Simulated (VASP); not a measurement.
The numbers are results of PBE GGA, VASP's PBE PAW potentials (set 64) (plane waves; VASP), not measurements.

Gaps are without spin-orbit coupling.

**Question.** Order these relaxed crystals by band gap, smallest first: FeSi, P2_13 (198); SrTe, Fm-3m (225); CsCl, Pm-3m (221); 4H-SiC, P6_3mc (186).

**Answer.** FeSi, P2_13 (198) (0.16 eV), SrTe, Fm-3m (225) (1.77 eV), 4H-SiC, P6_3mc (186) (2.22 eV), CsCl, Pm-3m (221) (4.99 eV)
